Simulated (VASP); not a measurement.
# TaW (Fm-3m) in VASP: further runs, part 2 of 2

VASP 6.6.1. Earlier steps stand in the parts before.

### 3 Relaxation of cell and atoms, PBE

The input, INCAR:

```
SYSTEM = TaW
ALGO     = Normal         ! electronic algorithm
EDIFF    = 1E-7           ! SCF threshold, eV
EDIFFG   = -0.04          ! ionic threshold
ENCUT    = 500            ! plane-wave cutoff, eV
GGA      = PE             ! functional
GGA_COMPAT= .FALSE.      
IBRION   = 2              ! ionic algorithm
ISIF     = 3              ! what is computed and relaxed
ISMEAR   = 0              ! smearing method
LASPH    = .TRUE.         ! aspherical terms in the spheres
LCHARG   = .FALSE.        ! write CHGCAR
LREAL    = .FALSE.        ! projectors in reciprocal space
LWAVE    = .FALSE.        ! write WAVECAR
NELM     = 120            ! most SCF steps
NELMIN   = 4            
NSW      = 90             ! ionic steps
PREC     = Accurate       ! precision mode
SIGMA    = 0.1            ! smearing width, eV
```

The input, KPOINTS:

```
k-points
0
G
  6 6 6
  0 0 0
```

The input, POSCAR:

```
TaW
1.0
    0.0000000000      2.5762985100      2.5762985100
    2.5762985100      0.0000000000      2.5762985100
    2.5762985100      2.5762985100      0.0000000000
Ta W
1 1
Direct
    0.0000000000      0.0000000000      0.0000000000
    0.5000000000      0.5000000000      0.5000000000
```

Potentials or basis: VASP PAW PBE potentials, release 64 (Ta_pv, W_sv).

The run is started by

```
cat potpaw_PBE.64/Ta_pv/POTCAR potpaw_PBE.64/W_sv/POTCAR > POTCAR
mpirun -np 1 vasp_std > vasp.out
```

OUTCAR:

```text
SYSTEM = TaW
   EDIFF = 1E-7
   EDIFFG = -0.04
   ENCUT = 500
   GGA = PE
   IBRION = 2
   ISIF = 3
   ISMEAR = 0
   LASPH = .TRUE.
   LREAL = .FALSE.
   NELM = 120
   NELMIN = 4
   NSW = 90
   PREC = Accurate

 ion  position               nearest neighbor table
   1  0.000  0.000  0.000-   2 2.58   2 2.58   2 2.58   2 2.58   2 2.58   2 2.58
   2  0.500  0.500  0.500-   1 2.58   1 2.58   1 2.58   1 2.58   1 2.58   1 2.58

  LATTYP: Found a face centered cubic cell.
 ALAT       =     5.1525970200

  Lattice vectors:

 A1 = (   0.0000000000,   2.5762985100,   2.5762985100)
 A2 = (   2.5762985100,   0.0000000000,   2.5762985100)
 A3 = (   2.5762985100,   2.5762985100,   0.0000000000)

Analysis of symmetry for initial positions (statically):
=====================================================================
 Subroutine PRICEL returns:
 Original cell was already a primitive cell.

 Routine SETGRP: Setting up the symmetry group for a
 face centered cubic supercell.

 Subroutine GETGRP returns: Found 48 space group operations
 (whereof 48 operations were pure point group operations)
 out of a pool of 48 trial point group operations.

The static configuration has the point symmetry O_h .

Analysis of symmetry for dynamics (positions and initial velocities):
=====================================================================
 Subroutine PRICEL returns:
 Original cell was already a primitive cell.

 Routine SETGRP: Setting up the symmetry group for a
 face centered cubic supercell.

 Subroutine GETGRP returns: Found 48 space group operations
 (whereof 48 operations were pure point group operations)
 out of a pool of 48 trial point group operations.

The dynamic configuration has the point symmetry O_h .

 Subroutine INISYM returns: Found 48 space group operations
 (whereof 48 operations are pure point group operations),
 and found     1 'primitive' translations

----------------------------------------------------------------------------------------

                                     Primitive cell

  volume of cell :      34.1994

  direct lattice vectors                    reciprocal lattice vectors
     0.000000000  2.576298510  2.576298510    -0.194076889  0.194076889  0.194076889
     2.576298510  0.000000000  2.576298510     0.194076889 -0.194076889  0.194076889
     2.576298510  2.576298510  0.000000000     0.194076889  0.194076889 -0.194076889

  length of vectors
     3.643436294  3.643436294  3.643436294     0.336151032  0.336151032  0.336151032

  position of ions in fractional coordinates (direct lattice)
     0.000000000  0.000000000  0.000000000
     0.500000000  0.500000000  0.500000000

  ion indices of the primitive-cell ions
   primitive index   ion index
                 1           1
                 2           2

----------------------------------------------------------------------------------------

 KPOINTS: k-points

Automatic generation of k-mesh.
 Grid dimensions read from file:
 generate k-points for:    6    6    6

 Generating k-lattice:

  Cartesian coordinates                     Fractional coordinates (reciprocal lattice)
    -0.032346148  0.032346148  0.032346148     0.166666667  0.000000000  0.000000000
     0.032346148 -0.032346148  0.032346148     0.000000000  0.166666667  0.000000000
     0.032346148  0.032346148 -0.032346148     0.000000000  0.000000000  0.166666667

  Length of vectors
     0.056025172  0.056025172  0.056025172

  Shift w.r.t. Gamma in fractional coordinates (k-lattice)
     0.000000000  0.000000000  0.000000000

 Subroutine IBZKPT returns following result:
 ===========================================

 Found     16 irreducible k-points:

 Following reciprocal coordinates:
            Coordinates               Weight
  0.000000  0.000000  0.000000      1.000000
  0.166667  0.000000  0.000000      8.000000
  0.333333  0.000000  0.000000      8.000000
  0.500000  0.000000  0.000000      4.000000
  0.166667  0.166667  0.000000      6.000000
  0.333333  0.166667  0.000000     24.000000
[... 8 lines left out ...]
 -0.333333  0.333333  0.166667     24.000000
 -0.333333  0.500000  0.166667     12.000000
   k-points           NKPTS =     16   k-points in BZ     NKDIM =     16   number of bands    NBANDS=     16
   number of dos      NEDOS =    301   number of ions     NIONS =      2
   total plane-waves  NPLWV =  21952
   dimension x,y,z NGX =    28 NGY =   28 NGZ =   28
   dimension x,y,z NGXF=    56 NGYF=   56 NGZF=   56
   ions per type =               1   1
   NGX,Y,Z   is equivalent  to a cutoff of  12.78, 12.78, 12.78 a.u.
   NGXF,Y,Z  is equivalent  to a cutoff of  25.55, 25.55, 25.55 a.u.
 SYSTEM =  TaW
   PREC   = accura    normal or accurate (medium, high low for compatibility)
   ISTART =      0    job   : 0-new  1-cont  2-samecut
   ICHARG =      2    charge: 1-file 2-atom 10-const
   ISPIN  =      1    spin polarized calculation?
   LNONCOLLINEAR =      F non collinear calculations
   LSORBIT =      F    spin-orbit coupling
   LASPH  =      T    aspherical Exc in radial PAW
   ENCUT  =  500.0 eV  36.75 Ry    6.06 a.u.   6.64  6.64  6.64*2*pi/ulx,y,z
   NELM   =    120;   NELMIN=  4; NELMDL= -5     # of ELM steps
   EDIFF  = 0.1E-06   stopping-criterion for ELM
   LREAL  =      F    real-space projection
   EDIFFG = -.4E-01   stopping-criterion for IOM
   NSW    =     90    number of steps for IOM
   IBRION =      2    ionic relax: 0-MD 1-quasi-New 2-CG
   NFREE  =      1    steps in history (QN), initial steepest desc. (CG)
   ISIF   =      3    stress and relaxation
   ISYM   =      2    0-nonsym 1-usesym 2-fastsym
   POTIM  = 0.5000    time-step for ionic-motion
   TEBEG  =    0.0;   TEEND  =   0.0 temperature during run
   PSTRESS=    0.0 pullay stress
   NELECT =      25.0000    total number of electrons
   NUPDOWN=      -1.0000    fix difference up-down
   EMIN   =  10.00;   EMAX   =-10.00  energy-range for DOS
   EFERMI =   0.00;   METHOD = LEGACY
   ISMEAR =     0;   SIGMA  =   0.10  broadening in eV -4-tet -1-fermi 0-gaus
   EFERMI_NEDOS =   21; number of points for ismear=-14 and -15
   IALGO  =     38    algorithm
   IMIX   =      4    mixing-type and parameters
     AMIX     =   0.40;   BMIX     =  1.00
     AMIX_MAG =   1.60;   BMIX_MAG =  1.00
  volume/ion in A,a.u.               =      17.10       115.39
  Fermi-wavevector in a.u.,A,eV,Ry     =   1.474740  2.786854 29.590721  2.174857
  Thomas-Fermi vector in A             =   2.589474
   LORBIT       =      0    0 simple, 1 ext, 2 COOP (PROOUT), +10 PAW based schemes
   GGA     = PE    functional components
   LHFCALC =     F    Hartree Fock is set to
   AEXX    =    0.0000 exact exchange contribution
   IVDW    =     0    specifies the selected vdW correction
   LEPSILON=     F    determine dielectric tensor
   LRPA    =     F    only Hartree local field effects (RPA)
 conjugate gradient relaxation of ions
 non-spin polarized calculation
 Gauss-broadening in eV      SIGMA  =   0.10
  energy-cutoff  :      500.00
  volume of cell :       34.20
 maximum number of plane-waves:       893
 NGX is ok and might be reduce to    28
   NGX = 13   NGY = 13   NGZ = 13

--------------------------------------- Ionic step        1  -------------------------------------------

 number of electron      25.0000003 magnetization

 Free energy of the ion-electron system (eV)
  ---------------------------------------------------
  ext. energy  EPLUGINS =         0.00000000
  ---------------------------------------------------
  free energy    TOTEN  =       -21.97582692 eV

  energy without entropy =      -21.96365492  energy(sigma->0) =      -21.96974092

------------------------ aborting loop because EDIFF is reached ----------------------------------------

  FORCE on cell =-STRESS in cart. coord.  units (eV):
  Direction    XX          YY          ZZ          XY          YZ          ZX
  --------------------------------------------------------------------------------------
  -------------------------------------------------------------------------------------
  Total        6.2817061      6.2817061      6.2817061     -0.0000000      0.0000000     -0.0000000
  in kB      294.2860343    294.2860343    294.2860343     -0.0000000      0.0000000     -0.0000000
  external PRESSURE =     294.2860343 kB  Pullay stress =       0.0000000 kB
[... 93 lines left out ...]
  energy  without entropy=      -22.3696102418  energy(sigma->0) =      -22.37299553

--------------------------------------- Ionic step        4  -------------------------------------------

 number of electron      25.0000004 magnetization

 Free energy of the ion-electron system (eV)
  ---------------------------------------------------
  ext. energy  EPLUGINS =         0.00000000
  ---------------------------------------------------
  free energy    TOTEN  =       -22.37929723 eV

  energy without entropy =      -22.37213836  energy(sigma->0) =      -22.37571780

 E-fermi :   6.6152     XC(G=0): -12.2167

 val. band max:        6.6014200599   @ k =   0.5000   0.0000   0.0000
 cond. band min:       6.7051059844   @ k =   0.3333   0.3333   0.0000
 fundamental gap:      0.1036859245
 Fermi energy:         6.6151801261

 k-point     1 :       0.0000    0.0000    0.0000
  band No.  band energies     occupation
      1     -66.8801      2.00000
      2     -31.1606      2.00000
      3     -31.1606      2.00000
      4     -31.1606      2.00000
      5     -27.3878      2.00000
      6     -27.3878      2.00000
[... 8 lines left out ...]
     15      12.1362      0.00000
     16      12.1362      0.00000
[... 312 lines left out ...]
  FREE ENERGIE OF THE ION-ELECTRON SYSTEM (eV)
  ---------------------------------------------------
  free  energy   TOTEN  =       -22.3792972313 eV

  energy  without entropy=      -22.3721383608  energy(sigma->0) =      -22.37571780

 reached required accuracy - stopping structural energy minimisation
```

It took 58 s on 1 thread of Intel Xeon 8481C, shared host; peak memory 0.16 GiB.

Results:

| Property | Result |
| --- | --- |
| Free energy | -22.3793 eV |
| Relaxed volume | 19.54 Å³/atom |
| Relaxed cell | a = 3.809 Å, b = 3.809 Å, c = 3.809 Å, α = 60.00°, β = 60.00°, γ = 60.00° |
| Space group after relaxing (to 0.1 Å) | Fm-3m (No. 225) |
| Pressure after relaxing | -0.2 GPa |
| Band gap on the k mesh | zero (an odd number of electrons rules out a gap without spin polarisation) |

Final structure:
```yaml
crystal:
  lattice:
    - [0.00000, 2.69326, 2.69326]
    - [2.69326, 0.00000, 2.69326]
    - [2.69326, 2.69326, 0.00000]
  atoms:
    - { symbol: Ta, position: [0.00000, 0.00000, 0.00000] }
    - { symbol: W, position: [0.50000, 0.50000, 0.50000] }
```

Caveat: spin-orbit coupling is left out, which moves the levels of the heavy elements.

The gap in the log of VASP goes by the Fermi energy; the results here count the filled bands.